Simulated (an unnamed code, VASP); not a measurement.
# Cross-check of ZnS between VASP and the unnamed code, part 2 of 2

Wanted: the spread between two codes on one cell, functional and k mesh. The structure shown is the end of the unnamed-code relaxation below.

VASP 6.6.1 and the unnamed code.

So far. Step 3 (VASP: single point, PBEsol, pair 1): The run ends at a pressure of 1.53 GPa.

## 6. VASP: single point, PBEsol, pair 2

Level of this step: PBEsol; plane waves and PAW (Zn, S) (VASP).

The same cell, functional, mesh and smearing now go to VASP, with its own data sets.

Input file INCAR:

```
SYSTEM = ZnS
PREC = Accurate
ENCUT = 500
EDIFF = 1E-06
NELM = 120
ISMEAR = -1
SIGMA = 0.02
LREAL = .FALSE.
ALGO = Normal
GGA = PS
NBANDS = 24
LORBIT = 11
LWAVE = .FALSE.
LCHARG = .FALSE.
ISIF = 2
LASPH = .TRUE.
GGA_COMPAT = .FALSE.
EFERMI = MIDGAP
KPAR = 2
```

Input file POSCAR:

```
ZnS
1.0
    3.7498121100      0.0000000000      0.0000000000
    0.0000000000      3.7498121100      0.0000000000
    0.0000000000      0.0000000000      5.4204792325
Zn S
2 2
Direct
    0.0000000000      0.0000000000      0.0000000000
    0.5000000000      0.5000000000      0.5000000000
    0.5000000000      0.0000000000      0.7500000000
    0.0000000000      0.5000000000      0.2500000000
```

Input file KPOINTS:

```
Automatic mesh
0
Gamma
7 7 5
0 0 0
```

PAW data sets: Zn and S (PBE family, release 64).

Command:

```bash
$ mpirun -np 2 vasp_std
```

Numbers of over 12 decimals in the logs are rounded to 6 here.

What it wrote:

```text
[banner, memory and clock lines left out]
running    2 mpi-ranks, on    1 nodes
[...]
[... a notice as in an earlier step ...]

 LDA part: xc-table for (Slater+PW92), standard interpolation
 POSCAR, INCAR and KPOINTS ok, starting setup
[...]
entering main loop
       N       E                     dE             d eps       ncg     rms          rms(c)
DAV:   1     0.228691043088E+03    0.22869E+03   -0.17097E+04  1440   0.178E+03
DAV:   2     0.473594611863E+01   -0.22396E+03   -0.21622E+03  1528   0.356E+02
DAV:   3    -0.155715250780E+02   -0.20307E+02   -0.20199E+02  1784   0.109E+02
DAV:   4    -0.159834892119E+02   -0.41196E+00   -0.41166E+00  1704   0.161E+01
[...]
DAV:  12    -0.151713133756E+02    0.38367E-05   -0.31626E-05  1824   0.116E-01    0.832E-03
DAV:  13    -0.151713149090E+02   -0.15334E-05   -0.39922E-06  1552   0.142E-02    0.356E-03
DAV:  14    -0.151713147558E+02    0.15324E-06   -0.35922E-07  1040   0.570E-03
   1 F= -.15171315E+02 E0= -.15171315E+02  d E =0.000000E+00
```

Hardware: 2 MPI ranks of AMD EPYC 9R14 (Zen 4), shared host.

From OUTCAR (step 6):

```text
  Total        0.5546511      0.5546511      0.0927437      0.0000000      0.0000000      0.0000000
  in kB       11.6593336     11.6593336      1.9495682      0.0000000      0.0000000      0.0000000
  external PRESSURE =       8.4227451 kB  Pullay stress =       0.0000000 kB

 POSITION                                       TOTAL-FORCE (eV/Angst)
 -----------------------------------------------------------------------------------
      0.00000      0.00000      0.00000        -0.000000      0.000000     -0.000000
      1.87491      1.87491      2.71024        -0.000000      0.000000      0.000000
      1.87491      0.00000      4.06536         0.000000     -0.000000     -0.000000
      0.00000      1.87491      1.35512         0.000000     -0.000000     -0.000000
 -----------------------------------------------------------------------------------
    total drift:                                0.000000      0.000000      0.000000

  FREE ENERGIE OF THE ION-ELECTRON SYSTEM (eV)
  ---------------------------------------------------
  free  energy   TOTEN  =       -15.1713147558 eV

  energy  without entropy=      -15.1713147558  energy(sigma->0) =      -15.17131476

[... 1 part as in an earlier step ...]

[... 2 further parts left out ...]
[key lines of the parts left out:]
E-fermi :   3.4207
```

The run ends at a pressure of 0.84 GPa.

## 7. Comparison

Compared:

| quantity | unnamed code | VASP | difference |
| --- | --- | --- | --- |
| pressure (GPa) | 0.65 | 0.84 | -0.19 |
| gap on the k mesh (eV) | 2.088 | 2.100 | -0.011 |

A gap on the mesh is an upper bound, since the band edges may lie between its points.

## 8. The unnamed code: relaxation, PBEsol

This run makes the geometry at which the two programs are then compared. The cell compared in this pair holds 77.97 Å³, against 76.22 Å³ for the pair before.

The structure compared here is the end of the unnamed-code relaxation.

Input file input.yaml:

```yaml
crystal:
  lattice:
    - [3.86344278, 0.0, 0.0]
    - [0.0, 3.86344278, 0.0]
    - [0.0, 0.0, 5.292321788]
  atoms:
    - { symbol: Zn, position: [0.0, 0.0, 0.0] }
    - { symbol: Zn, position: [0.5, 0.5, 0.5] }
    - { symbol: S, position: [0.5, 0.0, 0.75] }
    - { symbol: S, position: [1.0, 0.5, 0.25] }
kpoints:
  mp_grid: { grid: [7, 7, 5] }
scf:
  occupations: { method: fermi_dirac, width: 0.02 }
hamiltonian:
  xc: pbesol
  pseudopotentials: { kind: paw, paw: { folder: soft_1 }, xc_functional: pbe }
basis:
  ecutwfc: 600
output:
  forces: true
  stress: true
  write_density: true
  write_potential: true
  elf: true
  volumetric_format: npy
relax:
  f_tol: 0.005
  max_steps: 70
  cell: { stress_tol: 0.02, p_target: 0, fix: [a, b, alpha, beta, gamma] }
```

Command:

```bash
$ dft run input.yaml --threads 4 --pin off --max-ram 18432MiB --backend cpu --events-out ev --progress --plain --runs-dir out
```

What it wrote:

```text
[...]
Crystal: 4 atoms, lattice volume = 78.994 Å³
Basis set: ecut = 600 eV, 2637 PW (Γ), exchange–correlation on 64×64×90 points (8 copies of the dense FFT grid, shifted against one another)
Bands: 22, of which v1, the nominal top of the filled ones, is band 18 counted from 1 (17 counted from 0)
Symmetry: 16 space group operations
[...]
k-points: 30 of 245 (time reversal used)
[...]
--- Relaxed structure (3 steps of the walk, 3 accepted, 1 SCFs on fresh bases) ---
[...]
cell:  # Å, volume = 77.9723 Å³
    - [3.86344278, 0.0, 0]
    - [0.0, 3.86344278, 0]
    - [0, 0, 5.223861]
  atoms:
    - { symbol: Zn, position: [0, 0, 0] }
    - { symbol: Zn, position: [0.5, 0.5, 0.500000] }
    - { symbol: S, position: [0.5, 0, 0.75] }
    - { symbol: S, position: [1.0, 0.5, 0.250000] }
[key lines of the parts left out:]
SCF converged after 7 iterations
Free energy (F): -8334.872805 eV
Fermi energy:    6.877804 eV
P = ⅓ Tr σ = -1.1639 GPa (-11.639 kbar)
```

Together with a second run for the bands (not shown), it took 17 s on 4 threads of Arm Neoverse V1, shared host.

## 9. VASP: single point, PBEsol, pair 3

The same cell, functional, mesh and smearing now go to VASP, with its own data sets.

INCAR is that of step 6.

Input file POSCAR:

```
ZnS
1.0
    3.8634427800      0.0000000000      0.0000000000
    0.0000000000      3.8634427800      0.0000000000
    0.0000000000      0.0000000000      5.2238613931
Zn S
2 2
Direct
    0.0000000000      0.0000000000      0.0000000000
    0.5000000000      0.5000000000      0.5000000000
    0.5000000000      0.0000000000      0.7500000000
    0.0000000000      0.5000000000      0.2500000000
```

KPOINTS is that of step 6.

Command:

```bash
$ mpirun -np 2 vasp_std
```

What it wrote:

```text
[... set-up lines as in an earlier step ...]
 entering main loop
       N       E                     dE             d eps       ncg     rms          rms(c)
DAV:   1     0.223179444315E+03    0.22318E+03   -0.17170E+04  1448   0.176E+03
DAV:   2     0.374841121882E+01   -0.21943E+03   -0.21258E+03  1536   0.347E+02
DAV:   3    -0.155791957479E+02   -0.19328E+02   -0.19233E+02  1768   0.106E+02
DAV:   4    -0.159684441932E+02   -0.38925E+00   -0.38898E+00  1720   0.157E+01
[...]
DAV:  12    -0.151614645379E+02    0.43227E-05   -0.29452E-05  1832   0.118E-01    0.709E-03
DAV:  13    -0.151614658763E+02   -0.13384E-05   -0.32035E-06  1512   0.169E-02    0.281E-03
DAV:  14    -0.151614658523E+02    0.23959E-07   -0.36258E-07  1016   0.796E-03
   1 F= -.15161466E+02 E0= -.15161466E+02  d E =-.935777E-23
```

From OUTCAR (step 9):

```text
  Total       -0.7585512     -0.7585512      0.0932165      0.0000000      0.0000000      0.0000000
  in kB      -15.5867254    -15.5867254      1.9154153      0.0000000      0.0000000      0.0000000
  external PRESSURE =      -9.7526785 kB  Pullay stress =       0.0000000 kB

 POSITION                                       TOTAL-FORCE (eV/Angst)
 -----------------------------------------------------------------------------------
      0.00000      0.00000      0.00000         0.000000     -0.000000      0.000000
      1.93172      1.93172      2.61193         0.000000      0.000000     -0.000000
      1.93172      0.00000      3.91790        -0.000000     -0.000000      0.000000
      0.00000      1.93172      1.30597        -0.000000     -0.000000      0.000000
 -----------------------------------------------------------------------------------
    total drift:                                0.000000      0.000000      0.000000

  FREE ENERGIE OF THE ION-ELECTRON SYSTEM (eV)
  ---------------------------------------------------
  free  energy   TOTEN  =       -15.1614658523 eV

  energy  without entropy=      -15.1614658523  energy(sigma->0) =      -15.16146585

[... 1 part as in an earlier step ...]

[... 2 further parts left out ...]
[key lines of the parts left out:]
E-fermi :   3.1830
```

The run ends at a pressure of -0.98 GPa.

## 10. Differences

Compared:

| quantity | unnamed code | VASP | difference |
| --- | --- | --- | --- |
| pressure (GPa) | -1.16 | -0.98 | -0.19 |
| gap on the k mesh (eV) | 1.917 | 1.927 | -0.010 |

A gap on the mesh is an upper bound, since the band edges may lie between its points.

## 11. Outcome

```json
{
  "difference in gap on the k mesh (single point, PBEsol, pair 1)": "-0.012 eV",
  "difference in gap on the k mesh (single point, PBEsol, pair 2)": "-0.011 eV",
  "difference in gap on the k mesh (single point, PBEsol, pair 3)": "-0.010 eV"
}
```

In words: The difference in gap on the k mesh is -0.012 eV (single point, PBEsol, pair 1), within the 0.08 eV picked in this series as the mark of a large difference. 3 further pairs of this series are not shown here. How closely two codes agree says nothing of how well the functional describes the real material.

[Lines on the potential files, build, host, timing and source positions are cut from VASP's logs without a mark.]

[Logs are printed without paths, hosts, clocks, repeated set-up lines and the standing remarks that a program may print on its own settings, such as how far it seeks lower states.]

[Hosts, paths, dates, database ids (printed as entryN), source tags and the programs' standing remarks are cut or masked in the printed files.]

[VASP runs that did not converge can be left out without a line of their own.]
